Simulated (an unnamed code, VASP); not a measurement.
# BiH3 in two plane-wave programs, part 2 of 2

Wanted: the spread between two codes on one cell, functional and k mesh. The cell is generated by rule, not measured, and may not be a known phase. The cell is taken from a series of runs on this material, whose earlier steps may have relaxed, scaled, displaced or heated it; both programs get it as it stands.

VASP 6.6.1 and the unnamed code.

So far: Starting point; VASP: relaxation of cell and atoms, LDA.

The structure was built from a prototype and need not be the compound's stable phase.

**3. The unnamed code: relaxation of cell and atoms, LDA**

Level of this step: the unnamed code beside VASP: Kohn-Sham DFT, plane waves, LDA (unnamed code).

Unnamed-code runs on norm-conserving files, of PseudoDojo where its log says so.

The same cell, functional (in two slightly different forms), mesh and smearing now go to the unnamed code, which takes its cutoff from its data sets.

input.yaml

```yaml
crystal:
  lattice:
    - [4.7142, 0.0, 0.0]
    - [0.0, 4.7142, 0.0]
    - [0.0, 0.0, 4.7142]
  atoms:
    - { symbol: Bi, position: [0.0, 0.0, 0.0] }
    - { symbol: H, position: [0.5, 0.0, 0.0] }
    - { symbol: H, position: [0.0, 0.5, 0.0] }
    - { symbol: H, position: [0.0, 0.0, 0.5] }
kpoints:
  mp_grid: { grid: [8, 8, 8] }
hamiltonian:
  xc: lda
  pseudopotentials: { kind: nc, accuracy: standard }
scf:
  occupations: { method: gaussian, width: 0.1 }
output:
  forces: true
  stress: true
  eigenvalues: true
  write_density: true
  write_potential: true
  elf: true
  volumetric_format: npy
relax:
  adjacent_minimum: "off"
  f_tol: 0.003
  max_steps: 80
  cell: { stress_tol: 0.03 }
```

The run is started by

```sh
$ dft run input.yaml --threads 4 --pin off --max-ram 8192MiB --backend cpu --events-out ev --progress --plain --runs-dir out
```

Numbers of over 12 decimals in the logs are rounded to 6 here.

The program printed:

```text
Engine: dft, x86_64-unknown-linux-gnu
Pseudopotentials: kind: nc
Pseudopotential: Bi, nc, valence charge 15, recommended cutoff 952.398519 eV (normal), Bi.nc.paw (PseudoDojo's, or run here from an input of PseudoDojo's; its table is named by hamiltonian.pseudopotentials.accuracy)
Pseudopotential: H, nc, valence charge 1, recommended cutoff 1006.821291 eV (normal), H.nc.paw (PseudoDojo's, or run here from an input of PseudoDojo's; its table is named by hamiltonian.pseudopotentials.accuracy)
Functional definition: SPW92
  exchange = slater_x
  correlation = pw_c
Crystal: 4 atoms, lattice volume = 104.767 Å³
Basis set: ecut = 1006.821291 eV, 7521 PW (Γ)
Bands: 13, of which v1, the nominal top of the filled ones, is band 9 counted from 1 (8 counted from 0)
Symmetry: 48 space group operations
Space group: Pm-3m (ITA 221), of the structure as read, at distance tolerance 4.7e-5 Å
k-points: 35 of 512
Non-local potential: Bi, projectors of the file, l = 0: 2, l = 1: 2, l = 2: 2, l = 3: 2
Non-local potential: H, projectors of the file, l = 0: 2, l = 1: 1
Initial density: superposition of atomic densities (chi_scale 0.1, normalization cell, long waves kept (reshape's long-wave potential 0.00 eV rms))
Initial wavefunctions: pseudopotential atomic-orbital guess
Functional: x = slater, c = lda
SCF iter   1: F=—  HF=-2266.937565 eV  |F-HF|=—  |Δ(HF+E_count)|=         —  Δρ=3.88e-2  dr2=2.16e0  ethr=3.10e-3  ⟨swp⟩=5.9  Hψ=2639  notcnv=0
preconditioner: auto → Resta (q_TF=auto, 2.034 Å⁻¹)  ε∞=2.5  [insulator: Δε(μ)=0.542 eV  Ē_g=8.320 eV  σ=0.100 eV  W_gap=1.00  n_scr=18 (ndim 8)  ℏωp=10.3 eV  f_vac=0.217  D(μ)=0.00/eV (n_scr^D=0)  ε∞_Penn≈2.5]
SCF iter   2: F=—  HF=-2266.298574 eV  |F-HF|=—  |Δ(HF+E_count)|=   6.39e-1  Δρ=1.05e-2  dr2=1.70e-1  ethr=3.10e-3  ⟨swp⟩=3.1  Hψ=1070  notcnv=0
SCF iter   3: F=—  HF=-2266.259329 eV  |F-HF|=—  |Δ(HF+E_count)|=   3.92e-2  Δρ=2.87e-3  dr2=6.12e-3  ethr=9.43e-4  ⟨swp⟩=3.0  Hψ=783  notcnv=0
SCF iter   4: F=—  HF=-2266.260920 eV  |F-HF|=—  |Δ(HF+E_count)|=   1.59e-3  Δρ=7.16e-4  dr2=7.72e-4  ethr=3.40e-5  ⟨swp⟩=2.0  Hψ=547  notcnv=0
SCF iter   5: F=—  HF=-2266.260839 eV  |F-HF|=—  |Δ(HF+E_count)|=   8.03e-5  Δρ=1.33e-4  dr2=3.24e-5  ethr=4.29e-6  ⟨swp⟩=2.0  Hψ=573  notcnv=0
SCF iter   6: F=—  HF=-2266.260696 eV  |F-HF|=—  |Δ(HF+E_count)|=   1.43e-4  Δρ=3.71e-5  dr2=1.52e-6  ethr=1.80e-7  ⟨swp⟩=2.0  Hψ=570  notcnv=0
SCF iter   7: F=-2266.260697 eV  HF=-2266.260697 eV  |F-HF|=3.20e-8  |Δ(HF+E_count)|=   7.05e-7  Δρ=4.00e-6  dr2=1.37e-8  ethr=5.56e-10  ⟨swp⟩=13.5  Hψ=4141  notcnv=0
SCF 1 converged in 7 iterations: F = -2266.260697 eV  dr2 = 1.37e-8
relax step   1: F+E_penalty+E_count = -2266.26069710 eV  Δ(F+E_penalty+E_count) = +0.000e0 eV  max|allowed force component| = 1.238e-30 eV/Å  Δτ_max = 0.0000 Å  P = -7.205 GPa  Ω = 104.767 Å³  (7 SCF iters, dr2 threshold 1.00e-7 eV, accepted)
[...]
relax step   2: F+E_penalty+E_count = -2266.87185114 eV  Δ(F+E_penalty+E_count) = -6.112e-1 eV  max|allowed force component| = 2.777e-30 eV/Å  Δτ_max = 0.0000 Å  P = -5.977 GPa  Ω = 90.180 Å³  energy of the carried Pulay correction = +6.699e-4 eV  (5 SCF iters, dr2 threshold 4.00e-7 eV, accepted)
[...]
relax step   3: F+E_penalty+E_count = -2267.25692655 eV  Δ(F+E_penalty+E_count) = -3.851e-1 eV  max|allowed force component| = 7.800e-31 eV/Å  Δτ_max = 0.0000 Å  P = -2.899 GPa  Ω = 77.013 Å³  energy of the carried Pulay correction = +1.367e-3 eV  (5 SCF iters, dr2 threshold 4.00e-7 eV, accepted)
[...]
relax step   4: F+E_penalty+E_count = -2267.30383798 eV  Δ(F+E_penalty+E_count) = -4.691e-2 eV  max|allowed force component| = 1.168e-30 eV/Å  Δτ_max = 0.0000 Å  P = +1.792 GPa  Ω = 67.744 Å³  energy of the carried Pulay correction = +1.922e-3 eV  (6 SCF iters, dr2 threshold 4.00e-7 eV, accepted)
[...]
relax step   5: F+E_penalty+E_count = -2267.31930120 eV  Δ(F+E_penalty+E_count) = -1.546e-2 eV  max|allowed force component| = 6.029e-31 eV/Å  Δτ_max = 0.0000 Å  P = +0.050 GPa  Ω = 70.544 Å³  energy of the carried Pulay correction = +1.749e-3 eV  (5 SCF iters, dr2 threshold 4.00e-7 eV, accepted)
[...]
relax step   6: F+E_penalty+E_count = -2267.31930997 eV  Δ(F+E_penalty+E_count) = -8.776e-6 eV  max|allowed force component| = 2.376e-30 eV/Å  Δτ_max = 0.0000 Å  P = +0.001 GPa  Ω = 70.631 Å³  energy of the carried Pulay correction = +1.743e-3 eV  (4 SCF iters, dr2 threshold 6.35e-9 eV, accepted)
[...]
relax step   7: F+E_penalty+E_count = -2267.31889070 eV  Δ(F+E_penalty+E_count) = +4.193e-4 eV  max|allowed force component| = 7.070e-30 eV/Å  Δτ_max = 0.0000 Å  P = -0.007 GPa  Ω = 70.631 Å³  stress off target by 6.97e-3 GPa  SCF on the basis re-selected at this cell (its energy is not comparable with the rows above)  (4 SCF iters)
basis re-selected at this cell: Δ(F+E_penalty+E_count) = +4.193e-4 eV, ΔP = -0.008 GPa vs the last step (what re-selecting the basis moved, of the pressure what is left beyond the Pulay correction that the steps carried, after the strain that the cell walked since its last selection, with what the two solves' SCF thresholds leave and, on support functions, any second-order correction that the steps lacked; it is no measure of the basis error at this ecutwfc). The dense FFT grid was sized anew with the basis: this SCF ran on 45×45×45 points, the steps before it on 50×50×50, so part of this shift can come from that change (see relax.cell in the input reference). [rest of the remark cut]
SCF converged after 4 iterations
Free energy (F): -2267.318891 eV
Harris-Foulkes:  -2267.318891 eV  (|F-HF|=3.18e-12)
Internal energy: -2267.315866 eV  (E = F + TS)
E sigma→0 (E₀):  -2267.317378 eV
Entropy (-TS):   -0.003025 eV (-0.756 meV/atom)
Fermi energy:    3.648958 eV
--- Per-component energies (eV) ---
  E_band       = -210.350240
  E_kinetic    = 1105.170961
  E_local      = -1883.037197  (includes V_loc(G=0)·N_el)
  E_nonlocal   = -421.399570
  E_hartree    = 681.684443
  E_xc         = -601.851805
  E_vxc        = -374.453408  (∫ρ·V_xc dr)
  E_ewald      = -1147.882697
  E_smearing   = -0.003025  (= −TS)
  E_closure    = 0.000000  (closes the sum)
  Σ components = -2267.318891   (vs F -2267.318891, Δ=0.00e0)
--- Forces (eV/Å), atoms counted from 1 ---
  atom   1  Bi     0.00000000     0.00000000     0.00000000
  atom   2  H      0.00000000    -0.00000000     0.00000000
  atom   3  H      0.00000000     0.00000000    -0.00000000
  atom   4  H      0.00000000    -0.00000000     0.00000000
  max |Σ_I F_I| component: 9.59e-30 eV/Å
--- Stress (GPa, compression-positive) ---
       -0.006973       0.000000       0.000000
        0.000000      -0.006973       0.000000
        0.000000       0.000000      -0.006973
  P = ⅓ Tr σ = -0.0070 GPa (-0.070 kbar)
--- Band table (eV; the first three rows and the last of 35) ---
  k-point 0: bands = [... 5 lower, -9.0563, 1.8937, 1.8937, 3.4985, 3.4985, 3.4985, 4.8541, 10.9277]
  k-point 1: bands = [... 5 lower, -8.9781, 0.7054, 1.9182, 3.5669, 3.5669, 3.7629, 6.1254, 10.4088]
  k-point 2: bands = [... 5 lower, -8.7702, -0.8725, 1.9788, 3.7426, 3.7426, 4.0272, 8.2137, 9.6672]
  k-point 34: bands = [... 5 lower, -6.8999, -1.8529, -1.8529, -1.8529, 7.3503, 7.3503, 7.3503, 9.6078]
--- Relaxed structure (6 steps of the walk, 6 accepted, 1 SCFs on fresh bases) ---
  F+E_penalty+E_count = -2267.31889070 eV   max|allowed force component| = 7.070e-30 eV/Å   (the final SCF, on the basis selected at the relaxed cell)
  cell:  # Å, volume = 70.6308 Å³
    - [4.133628, 0, 0]
    - [0, 4.133628, 0]
    - [0, 0, 4.133628]
  atoms:
    - { symbol: Bi, position: [0, 0, 0] }
    - { symbol: H, position: [0.5, 0, 0] }
    - { symbol: H, position: [0, 0.5, 0] }
    - { symbol: H, position: [0, 0, 0.5] }
```

Wall time 19 s (4 threads of Intel Xeon at 2.70GHz, shared host); peak memory 0.6 GiB.

In the SCF lines HF is the Harris–Foulkes energy and dr2 the Hartree energy of the density residual, in eV; the loop may stop once dr2 is under the threshold and the program's other checks hold. Hψ counts applications of the Hamiltonian.

**4. Comparison**

Known differences besides the potentials themselves: the two LDA forms differ slightly; the cutoff is 1006.82 eV in the unnamed code and 600 eV in VASP; VASP's log shows a relativistic correction to its local exchange, the unnamed code's none; the unnamed code adds a Pulay correction to the stress that steers its cell, VASP none. Total energies have different zeros and are not compared.

Compared:

| quantity | unnamed code | VASP | difference |
| --- | --- | --- | --- |
| volume (Å³) | 70.63 | 70.94 | -0.43 % |
| edge a after relaxation, in the typed setting (Å) | 4.134 | 4.140 | -0.14 % |

**5. Outcome**

| Property | Result |
| --- | --- |
| difference in volume (relaxation of cell and atoms, LDA) | -0.43 % |

**Reading.** The difference in volume is -0.43 % (relaxation of cell and atoms, LDA), within the 1.2 % picked in this series as the mark of a large difference, as far as the stopping tolerances let one tell. Such differences can come from data sets, numerical settings and the points named under the comparisons, not from the functional's error against experiment.

[Lines on the potential files, build, host, timing and source positions are cut from VASP's logs without a mark.]

[Logs are printed without paths, hosts, clocks, repeated set-up lines and the standing remarks that a program may print on its own settings, such as how far it seeks lower states.]

[Hosts, paths, dates, database ids (printed as entryN), source tags and the programs' standing remarks are cut or masked in the printed files.]

[VASP runs that did not converge can be left out without a line of their own.]
